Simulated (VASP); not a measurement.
# Ta3Si5C5N3 in VASP: further runs

Ta3Si5C5N3 is run at these levels: PBE; tasks: single point, molecular dynamics.

Program: VASP 6.6.1. These are calculated values, not measurements. Logs are shortened: lines on timing, memory, paths and dates and some standing lists are left out, and cuts for length are marked.

## (1) The cell of the first run

The cell holds a disordered packing, 16 atoms: a = 5.531 Å, b = 5.986 Å, c = 5.876 Å, α = 90.14°, β = 87.21°, γ = 96.12°.

## (2) Single point, PBE

Contents of INCAR:

```
SYSTEM = Ta3Si5C5N3
PREC     = Accurate       ! precision mode
ENCUT    = 520            ! plane-wave cutoff, eV
EDIFF    = 1E-6           ! SCF threshold, eV
ISMEAR   = -1             ! smearing method
SIGMA    = 0.1379         ! smearing width, eV
LREAL    = Auto         
LASPH    = .TRUE.         ! aspherical terms in the spheres
NELM     = 100            ! most SCF steps
ALGO     = Normal         ! electronic algorithm
ISIF     = 2              ! what is computed and relaxed
LWAVE    = .FALSE.        ! write WAVECAR
LCHARG   = .FALSE.        ! write CHGCAR
GGA      = PE             ! functional
NBANDS   = 58             ! bands
ISYM     = 0
```

Contents of KPOINTS:

```
Automatic mesh
0
Gamma
  1 1 1
  0.25 0.25 0.25
```

Contents of POSCAR:

```
Ta3Si5C5N3
1.0
    5.5208870000     -0.3069000000      0.1387320000
   -0.3069000000      5.9781400000     -0.0034560000
    0.1387320000     -0.0034560000      5.8739650000
Si C Ta N
5 5 3 3
Direct
    0.5758156582      0.6304897781      0.1395649982
    0.8116762626      0.4178861300      0.4564075106
    0.1838861710      0.5082720888      0.1247220050
    0.7235250685      0.4188528709      0.8200977493
    0.2849474472      0.0710945624      0.9415150369
    0.3615393097     -0.0014188899      0.5779118576
    0.1031417067      0.2070661551      0.1624058988
   -0.0006646978      0.6336151152      0.8654110109
    0.0586275022      0.6384490432      0.3981431570
    0.3116701264      0.2225990489      0.6289687940
    0.3888105395      0.5711662764      0.5274909685
    0.9976664790      0.9662606741      0.4527614875
    0.7526731502      0.0025104658      0.9593536606
    0.5207805638      0.8786280516      0.7062920207
    0.0714958099      0.8593971375      0.8010242349
   -0.1620746442      0.1885162785      0.2518556804
```

Potentials or basis: VASP PAW PBE potentials, release 64 (Si, C, Ta_pv, N).

The run is started by

```
$ cat potpaw_PBE.64/Si/POTCAR potpaw_PBE.64/C/POTCAR potpaw_PBE.64/Ta_pv/POTCAR potpaw_PBE.64/N/POTCAR > POTCAR
$ mpirun -np 1 vasp_std > vasp.out
```

OUTCAR:

```text
SYSTEM = Ta3Si5C5N3
   PREC = Accurate
   ENCUT = 520
   EDIFF = 1E-6
   ISMEAR = -1
   LREAL = Auto
   LASPH = .TRUE.
   NELM = 100
   ISIF = 2
   GGA = PE
   ISYM = 0

 ion  position               nearest neighbor table
   1  0.576  0.630  0.140-   3 2.22   4 2.42  11 2.47  13 2.55   2 2.72
   2  0.812  0.418  0.456-   9 1.82  16 1.84   4 2.17  11 2.62   1 2.72   3 2.78  12 2.99  11 3.27
                            12 3.33
   3  0.184  0.508  0.125-   7 1.82   9 1.92   8 2.06   1 2.22  11 2.68   2 2.78   5 2.93
   4  0.724  0.419  0.820-   8 1.92   2 2.17   1 2.42  13 2.65  11 2.81   5 3.08
   5  0.285  0.071  0.942-   7 1.84  15 1.86  10 2.04   6 2.21  14 2.25  13 2.67   3 2.93  13 2.93
                             4 3.08  12 3.36  12 3.37
   6  0.362  0.999  0.578-  10 1.43  14 1.44  12 2.17   5 2.21  11 2.59
   7  0.103  0.207  0.162-  16 1.53   3 1.82   5 1.84  12 2.25  13 2.53
   8  0.999  0.634  0.865-  15 1.41   4 1.92   3 2.06  13 2.76
   9  0.059  0.638  0.398-   2 1.82   3 1.92  12 2.05  11 2.09
  10  0.312  0.223  0.629-   6 1.43   5 2.04  11 2.16  12 2.46
  11  0.389  0.571  0.527-   9 2.09  10 2.16  14 2.19   1 2.47   6 2.59   2 2.62   3 2.68   4 2.81
                             2 3.27  12 3.41
  12  0.998  0.966  0.453-   9 2.05  16 2.07   6 2.17  15 2.22   7 2.25  10 2.46   2 2.99  13 3.23
                            13 3.28   2 3.33   5 3.36   5 3.37  11 3.41
  13  0.753  0.003  0.959-  16 2.09  14 2.09  15 2.21   7 2.53   1 2.55   4 2.65   5 2.67   8 2.76
                             5 2.93  12 3.23  12 3.28
  14  0.521  0.879  0.706-   6 1.44  13 2.09  11 2.19   5 2.25
  15  0.071  0.859  0.801-   8 1.41   5 1.86  13 2.21  12 2.22
  16  0.838  0.189  0.252-   7 1.53   2 1.84  12 2.07  13 2.09

IMPORTANT INFORMATION: All symmetrisations will be switched off!
NOSYMM: (Re-)initialisation of all symmetry stuff for point group C_1.

----------------------------------------------------------------------------------------

                                     Primitive cell

  volume of cell :     193.2000

  direct lattice vectors                    reciprocal lattice vectors
     5.520887000 -0.306900000  0.138732000     0.181756601  0.009328367 -0.004287260
    -0.306900000  5.978140000 -0.003456000     0.009328367  0.167754930 -0.000121618
     0.138732000 -0.003456000  5.873965000    -0.004287260 -0.000121618  0.170343943

  length of vectors
     5.531150644  5.986013483  5.875604082     0.182046316  0.168014135  0.170397929

  position of ions in fractional coordinates (direct lattice)
     0.575815658  0.630489778  0.139564998
     0.811676263  0.417886130  0.456407511
     0.183886171  0.508272089  0.124722005
     0.723525069  0.418852871  0.820097749
     0.284947447  0.071094562  0.941515037
     0.361539310  0.998581110  0.577911858
[... 8 lines left out ...]
     0.071495810  0.859397137  0.801024235
     0.837925356  0.188516279  0.251855680

  ion indices of the primitive-cell ions
   primitive index   ion index
                 1           1
                 2           2
                 3           3
                 4           4
                 5           5
                 6           6
[... 8 lines left out ...]
                15          15
                16          16

----------------------------------------------------------------------------------------

 KPOINTS: Automatic mesh

Automatic generation of k-mesh.
 Grid dimensions read from file:
 generate k-points for:    1    1    1

 Generating k-lattice:

  Cartesian coordinates                     Fractional coordinates (reciprocal lattice)
     0.181756601  0.009328367 -0.004287260     1.000000000  0.000000000  0.000000000
     0.009328367  0.167754930 -0.000121618    -0.000000000  1.000000000  0.000000000
    -0.004287260 -0.000121618  0.170343943     0.000000000 -0.000000000  1.000000000

  Length of vectors
     0.182046316  0.168014135  0.170397929

  Shift w.r.t. Gamma in fractional coordinates (k-lattice)
     0.250000000  0.250000000  0.250000000

 Subroutine IBZKPT returns following result:
 ===========================================

 Found      1 irreducible k-points:

 Following reciprocal coordinates:
            Coordinates               Weight
  0.250000  0.250000  0.250000      2.000000
   k-points           NKPTS =      1   k-points in BZ     NKDIM =      1   number of bands    NBANDS=     58
   number of dos      NEDOS =    301   number of ions     NIONS =     16
   total plane-waves  NPLWV =  96768
   dimension x,y,z NGX =    42 NGY =   48 NGZ =   48
   dimension x,y,z NGXF=    84 NGYF=   96 NGZF=   96
   ions per type =               5   5   3   3
   NGX,Y,Z   is equivalent  to a cutoff of  12.62, 13.33, 13.58 a.u.
   NGXF,Y,Z  is equivalent  to a cutoff of  25.25, 26.66, 27.16 a.u.
 SYSTEM =  Ta3Si5C5N3
   PREC   = accura    normal or accurate (medium, high low for compatibility)
   ISTART =      0    job   : 0-new  1-cont  2-samecut
   ICHARG =      2    charge: 1-file 2-atom 10-const
   ISPIN  =      1    spin polarized calculation?
   LNONCOLLINEAR =      F non collinear calculations
   LSORBIT =      F    spin-orbit coupling
   LASPH  =      T    aspherical Exc in radial PAW
   ENCUT  =  520.0 eV  38.22 Ry    6.18 a.u.  10.28 11.13 10.92*2*pi/ulx,y,z
   NELM   =    100;   NELMIN=  2; NELMDL= -5     # of ELM steps
   EDIFF  = 0.1E-05   stopping-criterion for ELM
   LREAL  =      T    real-space projection
   EDIFFG = 0.1E-04   stopping-criterion for IOM
   NSW    =      0    number of steps for IOM
   IBRION =     -1    ionic relax: 0-MD 1-quasi-New 2-CG
   NFREE  =      0    steps in history (QN), initial steepest desc. (CG)
   ISIF   =      2    stress and relaxation
   ISYM   =      0    0-nonsym 1-usesym 2-fastsym
   POTIM  = 0.5000    time-step for ionic-motion
   TEBEG  =    0.0;   TEEND  =   0.0 temperature during run
   PSTRESS=    0.0 pullay stress
   NELECT =      88.0000    total number of electrons
   NUPDOWN=      -1.0000    fix difference up-down
   EMIN   =  10.00;   EMAX   =-10.00  energy-range for DOS
   EFERMI =   0.00;   METHOD = LEGACY
   ISMEAR =    -1;   SIGMA  =   0.14  broadening in eV -4-tet -1-fermi 0-gaus
   EFERMI_NEDOS =   21; number of points for ismear=-14 and -15
   IALGO  =     38    algorithm
   IMIX   =      4    mixing-type and parameters
     AMIX     =   0.40;   BMIX     =  1.00
     AMIX_MAG =   1.60;   BMIX_MAG =  1.00
  volume/ion in A,a.u.               =      12.07        81.49
  Fermi-wavevector in a.u.,A,eV,Ry     =   1.259602  2.380303 21.586967  1.586597
  Thomas-Fermi vector in A             =   2.393154
   LORBIT       =      0    0 simple, 1 ext, 2 COOP (PROOUT), +10 PAW based schemes
   GGA     = PE    functional components
   LHFCALC =     F    Hartree Fock is set to
   AEXX    =    0.0000 exact exchange contribution
   IVDW    =     0    specifies the selected vdW correction
   LEPSILON=     F    determine dielectric tensor
   LRPA    =     F    only Hartree local field effects (RPA)
 non-spin polarized calculation
  energy-cutoff  :      520.00
  volume of cell :      193.20
 maximum number of plane-waves:      5196
 NGX is ok and might be reduce to    42
   NGX = 21   NGY = 23   NGZ = 21

 number of electron      87.9999998 magnetization

 Free energy of the ion-electron system (eV)
  ---------------------------------------------------
  ext. energy  EPLUGINS =         0.00000000
  ---------------------------------------------------
  free energy    TOTEN  =      -126.07643214 eV

  energy without entropy =     -125.78448551  energy(sigma->0) =     -125.93045882

 E-fermi :   7.4768     XC(G=0): -11.3974

 val. band max:        7.2705948694   @ k =   0.2500   0.2500   0.2500
 cond. band min:       7.7034149292   @ k =   0.2500   0.2500   0.2500
 fundamental gap:      0.4328200598
 Fermi energy:         7.4767904526

 k-point     1 :       0.2500    0.2500    0.2500
  band No.  band energies     occupation
      1     -27.8970      2.00000
      2     -27.7806      2.00000
      3     -27.7170      2.00000
      4     -27.6950      2.00000
      5     -27.6652      2.00000
      6     -27.6453      2.00000
[... 48 lines left out ...]
     55      10.6726      0.00000
     56      10.8499      0.00000
 [bands above 56 left out]

------------------------ aborting loop because EDIFF is reached ----------------------------------------

  FORCE on cell =-STRESS in cart. coord.  units (eV):
  Direction    XX          YY          ZZ          XY          YZ          ZX
  --------------------------------------------------------------------------------------
  -------------------------------------------------------------------------------------
  Total        8.3326858     -1.9695547     12.7555723      2.3023834      3.3792592     -5.7223460
  in kB       69.1016620    -16.3332092    105.7799688     19.0933056     28.0236689    -47.4545219
  external PRESSURE =      52.8494739 kB  Pullay stress =       0.0000000 kB

 VOLUME and BASIS-vectors are now :
 -----------------------------------------------------------------------------
  energy-cutoff  :      520.00
  volume of cell :      193.20
      direct lattice vectors                 reciprocal lattice vectors
     5.520887000 -0.306900000  0.138732000     0.181756601  0.009328367 -0.004287260
    -0.306900000  5.978140000 -0.003456000     0.009328367  0.167754930 -0.000121618
     0.138732000 -0.003456000  5.873965000    -0.004287260 -0.000121618  0.170343943

 POSITION                                       TOTAL-FORCE (eV/Angst)
 -----------------------------------------------------------------------------------
      3.00488      3.59196      0.89750         0.780058      0.272664     -0.819381
      4.41624      2.24750      2.79208        -0.583745      0.103640     -2.848754
      0.87653      2.98166      0.75637        -1.438073      1.700005     -0.901190
      3.97973      2.27908      4.91615        -0.826624     -0.478269      1.736936
      1.68196      0.33431      5.56971         0.928075      0.177495     -0.278013
      1.76973      5.85670      3.44134         2.313169      0.430692     -0.086076
[... 8 lines left out ...]
      0.24210      5.11289      4.71214        -2.799473     -1.692622      0.310575
      4.60318      0.86895      1.59499         0.292983      1.204659      0.191992
 -----------------------------------------------------------------------------------
    total drift:                                0.010319      0.007123     -0.002324

  FREE ENERGIE OF THE ION-ELECTRON SYSTEM (eV)
  ---------------------------------------------------
  free  energy   TOTEN  =      -126.0764321359 eV

  energy  without entropy=     -125.7844855055  energy(sigma->0) =     -125.93045882
```

Wall time 18 s (1 thread of Intel Xeon 6975P-C (Granite Rapids), shared host); peak memory 0.3 GiB.

What came out:

```yaml
Free_energy: -126.0764 eV
Pressure: 5.3 GPa
Largest_force: 3.893 eV/Å
```

Forces in eV/Å, atoms in the order of the input:
```
Si   0.780  0.273 -0.819
Si  -0.584  0.104 -2.849
Si  -1.438  1.700 -0.901
Si  -0.827 -0.478  1.737
Si   0.928  0.177 -0.278
C    2.313  0.431 -0.086
C   -1.989 -0.529  0.368
C    1.610  0.749  1.413
C   -0.930 -1.958 -0.725
C    0.083 -1.135 -0.042
Ta   1.242  1.160  2.221
Ta   1.904  0.227  1.504
Ta   0.288  0.091  1.735
N   -0.875 -0.325 -3.779
N   -2.799 -1.693  0.311
N    0.293  1.205  0.192
```

Stress tensor (GPa, compression positive):
```
 6.91  1.91 -4.75
 1.91 -1.63  2.80
-4.75  2.80 10.58
```

Levels at points of the mesh, in eV from the Fermi level:
```csv
k point,band 41,band 42,band 43,band 44,band 45,band 46,band 47,band 48
"(0.25, 0.25, 0.25)",-1.25,-1.04,-0.85,-0.21,0.23,0.52,0.95,1.09
```

Caveat: the k points lie up to 1.14 Å⁻¹ apart; the atoms stand as in a frame of molecular dynamics; spin-orbit coupling is left out, which moves the levels of the heavy elements.

(Part 1 of 3 ends here.)
